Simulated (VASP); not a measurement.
# Settings for CaO: STM pictures by Tersoff and Hamann

CaO, sheet, 4 atoms in the cell. LDA, Tersoff-Hamann STM maps; PAW potentials Ca_sv, O (LDA set). VASP 6.6.1.

Wanted: mean density at the tip within 15 %; corrugation within 0.06 Å.

POSCAR:
```
CaO
1.0
    3.3335070176      0.0000000000      0.0000000000
    0.0058817119      3.3335018287      0.0000000000
    0.0000000000      0.0000000000     18.3955072597
Ca O
2 2
Direct
    0.0000000000      0.0000000000      0.4348887958
    0.5000000000      0.5000000000      0.5651112042
    0.0002000000      0.0002000000      0.5634031186
    0.5002000000      0.5002000000      0.4365968814
```

The series start from k mesh: 10 × 10 × 1; Cutoff ENCUT (eV): 500; SCF threshold EDIFF (eV): 1e-7; PREC: Accurate. Each series keeps the choices made before it, and each single choice may use up half of a tolerance. Times cover all steps of a run.

## k mesh

| k mesh | Mean density at the tip, largest deviation | Corrugation, largest deviation (Å) | Time (s) |
|---|---|---|---|
| 4 × 4 × 1 | 40 % | 0.074 | 24 |
| 6 × 6 × 1 | 21 % | 0.066 | 36 |
| 8 × 8 × 1 | 34 % | 0.033 | 47 |
| 10 × 10 × 1 | 13 % | 0.009 | 48 |
| 13 × 13 × 1 | 6.2 % | 0.033 | 90 |
| 18 × 18 × 1 | 7.6 % | 0.009 | 174 |
| 23 × 23 × 1 (reference) | 0 % | 0.000 | 272 |

Chosen: 23 × 23 × 1; the next looser run is off by more than half of the tolerance, so convergence isn't shown beyond this value.

## Cutoff ENCUT (eV)

| Cutoff ENCUT (eV) | Mean density at the tip, largest deviation | Corrugation, largest deviation (Å) | Time (s) |
|---|---|---|---|
| 250 | 24 % | 0.050 | 84 |
| 300 | 9.4 % | 0.156 | 126 |
| 350 | 2 % | 0.055 | 121 |
| 400 | 1.3 % | 0.005 | 157 |
| 500 | 0.52 % | 0.018 | 272 |
| 600 | 0.65 % | 0.017 | 318 |
| 750 (reference) | 0 % | 0.000 | 469 |

Chosen: 400, the loosest value from which every tighter one stays within half of the tolerance.

## SCF threshold EDIFF (eV)

| SCF threshold EDIFF (eV) | Mean density at the tip, largest deviation | Corrugation, largest deviation (Å) | Time (s) |
|---|---|---|---|
| 0.001 | 8.8 % | 0.057 | 96 |
| 0.0001 | 0.16 % | 0.010 | 156 |
| 1e-5 | 0.078 % | 0.009 | 142 |
| 1e-6 | 0 % | 0.000 | 165 |
| 1e-7 | 0 % | 0.000 | 157 |
| 1e-8 (reference) | 0 % | 0.000 | 177 |

Chosen: 0.0001.

## PREC

| PREC | Mean density at the tip, largest deviation | Corrugation, largest deviation (Å) | Time (s) |
|---|---|---|---|
| Accurate | 0 % | 0.000 | 156 |
| Normal | 15 % | 1.744 | 72 |
| Single | 4.2 % | 0.335 | 160 |

Chosen: Accurate; no other choice that stays within half of the tolerance saves 30 % of the time.

## All choices together

| Input | Mean density at the tip, largest deviation | Corrugation, largest deviation (Å) | Time (s) |
|---|---|---|---|
| program defaults, k points 0.5 per Å apart (naive) | 41 % | 1.787 | 9.3 |
| chosen settings | 1.2 % | 0.006 | 156 |
| reference settings throughout | 0 % | 0.000 | 867 |

The chosen settings stay within the tolerance of the reference run, but the reference itself isn't shown to be converged in: k mesh.

Values of the reference run: Mean density at the tip: 9.586e-5, 0.004228, 0.000338, 0.0129 e/Å³; Corrugation: 0.376, 0.178, 0.397, 0.24 Å.

## The input

INCAR.step1:
```
SYSTEM = CaO
ALGO     = Normal         ! electronic algorithm
EDIFF    = 1E-4           ! SCF threshold, eV
ENCUT    = 400            ! plane-wave cutoff, eV
GGA      = CA             ! functional
ISMEAR   = 0              ! smearing method
KPAR     = 4            
LASPH    = .True.         ! aspherical terms in the spheres
LCHARG   = .False.        ! write CHGCAR
LREAL    = .False.        ! projectors in reciprocal space
LWAVE    = .True.         ! write WAVECAR
NBANDS   = 30             ! bands
NELM     = 120            ! most SCF steps
PREC     = Accurate       ! precision mode
SIGMA    = 0.02           ! smearing width, eV
```

INCAR.step2, as INCAR.step1 but for:
```
- KPAR = 4
- LWAVE = .True.
+ EINT = -3.2668 -2.4658
+ ISTART = 1
+ LPARD = .True.
+ LWAVE = .False.
+ NBMOD = -2
```

INCAR.step3, as INCAR.step2 but for:
```
- EINT = -3.2668 -2.4658
+ EINT = 0.2048 1.0058
```

INCAR.step4 to INCAR.step5 change the same tag again: EINT = -4.0668 -2.4658, 0.2048 1.8058.

KPOINTS:
```
Automatic mesh
0
Gamma
  23 23 1
  0 0 0
```

Commands (each step's output is kept before the next begins):
```
cat potpaw_LDA.64/Ca_sv/POTCAR potpaw_LDA.64/O/POTCAR > POTCAR
cp INCAR.step1 INCAR
mpirun -np 4 vasp_std > vasp.out
cp INCAR.step2 INCAR
mpirun -np 1 vasp_std > vasp.out
mv PARCHG PARCHG.filled_states
cp INCAR.step3 INCAR
mpirun -np 1 vasp_std > vasp.out
mv PARCHG PARCHG.empty_states
cp INCAR.step4 INCAR
mpirun -np 1 vasp_std > vasp.out
mv PARCHG PARCHG.filled_states_2
cp INCAR.step5 INCAR
mpirun -np 1 vasp_std > vasp.out
mv PARCHG PARCHG.empty_states_2
```

Limits: the tip is a point and the surface isn't relaxed.

The chosen input took VASP 6.6.1 156 s on 4 cores (Intel Xeon Platinum 8488C (Sapphire Rapids)), a shared host.

## An input that fails: bias window inside the gap

It ends without the result that was asked for.

Changes against the starting input:
```
(step 2)
- NBMOD = -2
- EINT = -3.2592 -2.4582
+ NBMOD = -3
+ EINT = -0.02 0.02
+ EFERMI = MIDGAP
(step 3)
- NBMOD = -2
- EINT = 0.2014 1.0024
+ NBMOD = -3
+ EINT = -0.02 0.02
+ EFERMI = MIDGAP
(step 4)
- NBMOD = -2
- EINT = -4.0592 -2.4582
+ NBMOD = -3
+ EINT = -0.02 0.02
+ EFERMI = MIDGAP
(step 5)
- NBMOD = -2
- EINT = 0.2014 1.8024
+ NBMOD = -3
+ EINT = -0.02 0.02
+ EFERMI = MIDGAP
```
